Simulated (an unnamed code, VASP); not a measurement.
# WS2 (2H-WS2 monolayer) in two plane-wave programs, part 2 of 2

One calculation is typed for both programs; each brings its own data sets. How far apart do they land? Of the first pair: The structure shown is the start of the unnamed-code relaxation below; VASP solves that cell, so the two are compared at the walk's first step.

VASP 6.6.1 and the unnamed code.

So far: Starting point; the unnamed code: relaxation, PBE with D3(BJ); VASP: single point, PBE with D3(BJ), start cell, pair 1.

### 3. VASP: single point, PBE with D3(BJ), start cell, pair 1 (continued)

Level of this step: PBE with D3(BJ), no spin polarisation; plane waves and PAW (S, W) (VASP).

Numbers of over 12 decimals in the logs are rounded to 6 here.

From OUTCAR (step 3):

```text
ion  position               nearest neighbor table
   1  0.333  0.667  0.454-   3 2.53   3 2.53   3 2.53
   2  0.333  0.667  0.546-   3 2.53   3 2.53   3 2.53
   3  0.000  0.000  0.500-   1 2.53   2 2.53   1 2.53   2 2.53   1 2.53   2 2.53

  LATTYP: Found a hexagonal cell.
 ALAT       =     3.1800000000
 C/A-ratio  =    11.9420188679

 Subroutine GETGRP returns: Found 12 space group operations
 (whereof 12 operations were pure point group operations)

The static configuration has the point symmetry D_3h.

 Found     19 irreducible k-points:

   k-points           NKPTS =     19   k-points in BZ     NKDIM =     19   number of bands    NBANDS=     15

   dimension x,y,z NGX =    24 NGY =   24 NGZ =  288
   dimension x,y,z NGXF=    48 NGYF=   48 NGZF=  576

   ENCUT  =  520.0 eV  38.22 Ry    6.18 a.u.   5.91  5.91 70.61*2*pi/ulx,y,z

   NELECT =      18.0000    total number of electrons

 k-points in reciprocal lattice and weights: Automatic mesh
   0.00000000  0.00000000  0.00000000       0.007
   0.08333333  0.00000000  0.00000000       0.042
   0.16666667 -0.00000000  0.00000000       0.042
   0.25000000  0.00000000  0.00000000       0.042
   0.33333333  0.00000000  0.00000000       0.042
   0.41666667  0.00000000  0.00000000       0.042
   0.50000000  0.00000000  0.00000000       0.021
   0.08333333  0.08333333  0.00000000       0.042
   0.16666667  0.08333333  0.00000000       0.083
[...]
0.33333333  0.25000000  0.00000000       0.083
   0.33333333  0.33333333  0.00000000       0.014

 dipolmoment           0.000000      0.000000      0.000000 electrons x Angstroem

 average (electrostatic) potential at core
       1 -95.1916       2 -95.1916       3 -49.7903

 E-fermi :  -3.0445

 k-point     1 :       0.0000    0.0000    0.0000
  band No.  band energies     occupation
    ...
      5      -5.7283      2.00000
      6      -5.7283      2.00000
      7      -4.6661      2.00000
      8      -4.6661      2.00000
      9      -4.4130      2.00000
     10      -1.2119      0.00000
     11      -1.2119      0.00000
     12      -0.9855      0.00000
     13      -0.9855      0.00000
     14       0.9937      0.00000
    ...

 k-point     2 :       0.0833    0.0000    0.0000
  band No.  band energies     occupation
    ...
      5      -6.0426      2.00000
      6      -5.6231      2.00000
      7      -4.8435      2.00000
      8      -4.7779      2.00000
      9      -4.4126      2.00000
     10      -1.5235      0.00000
     11      -1.2917      0.00000
     12      -1.1085      0.00000
     13      -0.8260      0.00000
     14       1.2678      0.00000
    ...

 k-point     3 :       0.1667   -0.0000    0.0000
  band No.  band energies     occupation
    ...
      5      -6.7356      2.00000
      6      -5.3416      2.00000
      7      -5.2549      2.00000
      8      -5.1578      2.00000
      9      -4.4968      2.00000
     10      -1.9951      0.00000
     11      -1.4514      0.00000
     12      -1.1608      0.00000
     13      -0.4830      0.00000
     14       1.7487      0.00000
    ...

 Edisp (eV)   -0.88508

  Total      -3.76309    -3.76309    -9.62096     0.00000    -0.00000     0.00000
  in kB     -18.12867   -18.12867   -46.34890     0.00000    -0.00000     0.00000
  external pressure =      -27.54 kB  Pullay stress =        0.00 kB

  energy-cutoff  :      520.00
  volume of cell :      332.58
      direct lattice vectors                 reciprocal lattice vectors
     3.180000000  0.000000000  0.000000000     0.314465409  0.181556674  0.000000000
    -1.590000000  2.753961000  0.000000000     0.000000000  0.363113348  0.000000000
     0.000000000  0.000000000 37.975620000     0.000000000  0.000000000  0.026332684

 POSITION                                       TOTAL-FORCE (eV/Angst)
 -----------------------------------------------------------------------------------
     -0.00000      1.83597     17.25000        -0.000000      0.000000      2.761230
     -0.00000      1.83597     20.72562        -0.000000     -0.000000     -2.761230
      0.00000      0.00000     18.98781         0.000000     -0.000000      0.000000
 -----------------------------------------------------------------------------------
    total drift:                                0.000000     -0.000001     -0.000000

  FREE ENERGIE OF THE ION-ELECTRON SYSTEM (eV)
  ---------------------------------------------------
  free  energy   TOTEN  =       -24.1275162254 eV

  energy  without entropy=      -24.1275161551  energy(sigma->0) =      -24.12751619

 vacuum level on the upper side and lower side of the slab         1.819         1.819

 total charge
# of ion       s       p       d       tot
------------------------------------------
    1        1.365   2.285   0.000   3.650
    2        1.365   2.285   0.000   3.650
    3        0.509   0.591   3.983   5.083
--------------------------------------------------
tot          3.239   5.161   3.983  12.383

[... 3 further parts left out ...]
```

### 4. Differences

Known differences besides the potentials themselves: the unnamed code cuts the interaction across the vacuum, VASP repeats the sheet with a dipole correction (LDIPOL); the data sets hold 26 valence electrons in the unnamed code (on its PAW soft_1 files) and 18 in VASP; the cutoff is 420 eV in the unnamed code and 520 eV in VASP. Total energies have different zeros and are not compared.

Forces (eV/Å; atoms numbered as in POSCAR):

```
atom       unnamed x, y, z          VASP x, y, z
  S1   0.000, 0.000, 2.673   0.000, 0.000, 2.761
  S2  0.000, 0.000, -2.673  0.000, 0.000, -2.761
  W3   0.000, 0.000, 0.000   0.000, 0.000, 0.000
```

The forces differ by 42 meV/Å r.m.s., which is 3.2 % of the r.m.s. force of 1.302 eV/Å (both taken over all components). Where the cell holds vacuum, a pressure given here is an average over it and none of the material.

### 5. The unnamed code: relaxation, PBE with D3(BJ)

This run makes the geometry at which the two programs are then compared.

The structure compared here is the end of the unnamed-code relaxation.

This is the run of step 2 again, met here at its other cell.

### 6. VASP: single point, PBE with D3(BJ), relaxed cell, pair 2

The same cell, functional, mesh and smearing now go to VASP, with its own data sets.

The input, INCAR:

```
SYSTEM = WS2
PREC = Accurate
ENCUT = 520
EDIFF = 1E-06
NELM = 120
ISMEAR = -1
SIGMA = 0.05
LREAL = .FALSE.
ALGO = Normal
GGA = PE
IVDW = 12
NBANDS = 15
LASPH = .TRUE.
LORBIT = 11
LWAVE = .FALSE.
LCHARG = .FALSE.
ISIF = 2
LDIPOL = .TRUE.
IDIPOL = 3
DIPOL = 0.5 0.5 0.5
LVHAR = .TRUE.
GGA_COMPAT = .FALSE.
EFERMI = MIDGAP
NELMDL = -8
```

The input, POSCAR:

```
WS2
1.0
    3.1595052460      0.0000000000      0.0000000000
   -1.5797526230      2.7362118064      0.0000000000
    0.0000000000      0.0000000000     37.9756202327
S W
2 1
Direct
    0.3333333333      0.6666666667      0.4584977401
    0.3333333333      0.6666666667      0.5415022599
    0.0000000000      0.0000000000      0.5000000000
```

The input, KPOINTS:

```
Automatic mesh
0
Gamma
12 12 1
0 0 0
```

PAW data sets: S and W (PBE family, release 64).

Run with:

```sh
$ mpirun -np 1 vasp_std
```

What it wrote:

```text
[... set-up lines as in an earlier step ...]
 entering main loop
       N       E                     dE             d eps       ncg     rms          rms(c)
DAV:   1     0.148495124270E+03    0.14850E+03   -0.54086E+03   570   0.822E+02
DAV:   2    -0.399648572744E+01   -0.15249E+03   -0.13818E+03  1068   0.147E+02
DAV:   3    -0.247079470518E+02   -0.20711E+02   -0.20560E+02   822   0.748E+01
DAV:   4    -0.251534147168E+02   -0.44547E+00   -0.44339E+00   753   0.140E+01
[...]
DAV:  24    -0.237188955906E+02   -0.29156E-05   -0.69151E-08   621   0.655E-04    0.425E-04
DAV:  25    -0.237188975163E+02   -0.19257E-05   -0.41232E-08   558   0.485E-04    0.239E-04
DAV:  26    -0.237188980672E+02   -0.55086E-06   -0.72571E-09   614   0.284E-04
   1 F= -.24648513E+02 E0= -.24648513E+02  d E =-.413563E-09
```

Parts of OUTCAR (step 6):

```text
 Edisp (eV)   -0.92961

  Total      -0.25166    -0.25166    -0.21520     0.00000     0.00000     0.00000
  in kB      -1.22814    -1.22814    -1.05020     0.00000     0.00000     0.00000
  external pressure =       -1.17 kB  Pullay stress =        0.00 kB

 POSITION                                       TOTAL-FORCE (eV/Angst)
 -----------------------------------------------------------------------------------
     -0.00000      1.82414     17.41174         0.000000     -0.000000      0.059529
     -0.00000      1.82414     20.56388        -0.000000     -0.000000     -0.059529
      0.00000      0.00000     18.98781        -0.000000      0.000000     -0.000000
 -----------------------------------------------------------------------------------
    total drift:                                0.000000     -0.000000     -0.000000

  FREE ENERGIE OF THE ION-ELECTRON SYSTEM (eV)
  ---------------------------------------------------
  free  energy   TOTEN  =       -24.6485126073 eV

  energy  without entropy=      -24.6485126069  energy(sigma->0) =      -24.64851261

[... 1 part as in an earlier step ...]

[... 2 further parts left out ...]
[key lines of the parts left out:]
E-fermi :  -2.8558
```

### 7. Side by side

What differs besides the data sets and the points named for the pairs above, as far as they apply: the data sets hold 26 valence electrons in the unnamed code (on its PAW soft_1 files) and 18 in VASP. Total energies have different zeros and are not compared.

Compared:

```
              quantity  unnamed  VASP  difference
gap on the k mesh (eV)   1.920  1.913      +0.008
```

Forces (eV/Å; atoms numbered as in POSCAR):

```
atom      unnamed x, y, z          VASP x, y, z
  S1  0.000, 0.000, 0.000   0.000, 0.000, 0.060
  S2  0.000, 0.000, 0.000  0.000, 0.000, -0.060
  W3  0.000, 0.000, 0.000   0.000, 0.000, 0.000
```

The forces differ by 28 meV/Å r.m.s., where the r.m.s. force is 0.000 eV/Å in the unnamed code and 0.028 eV/Å in VASP: the atoms lie near their places of rest in the unnamed code, so a percentage would say little (all taken over all components). A gap on the mesh is an upper bound, since the band edges may lie between its points; neither run holds spin-orbit coupling, which can move the band edges of a compound of W. Where the cell holds vacuum, a pressure given here is an average over it and none of the material.

### 8. Outcome

```yaml
r_m_s_force_difference_single_point_pbe_with_d3_bj_start_cell_pair_1: 3.2 % of the r.m.s. force
r_m_s_force_difference_single_point_pbe_with_d3_bj_relaxed_cell_pair_2: 28 meV/Å
```

The r.m.s. force difference is 28 meV/Å (single point, PBE with D3(BJ), relaxed cell, pair 2), beyond the 12 meV/Å picked in this series as the mark of a large difference. The data sets hold unlike numbers of valence electrons (26 in the unnamed code and 18 in VASP), so part of the differences may come from the potentials. What causes the difference of the single point, PBE with D3(BJ), start cell, pair 1 pair stays open here. What causes the difference of the single point, PBE with D3(BJ), relaxed cell, pair 2 pair stays open here. How closely two codes agree says nothing of how well the functional describes the real material.

[Lines on the potential files, build, host, timing and source positions are cut from VASP's logs without a mark.]

[Logs are printed without paths, hosts, clocks, repeated set-up lines and the standing remarks that a program may print on its own settings, such as how far it seeks lower states.]

[Hosts, paths, dates, database ids (printed as entryN), source tags and the programs' standing remarks are cut or masked in the printed files.]

[VASP runs that did not converge can be left out without a line of their own.]
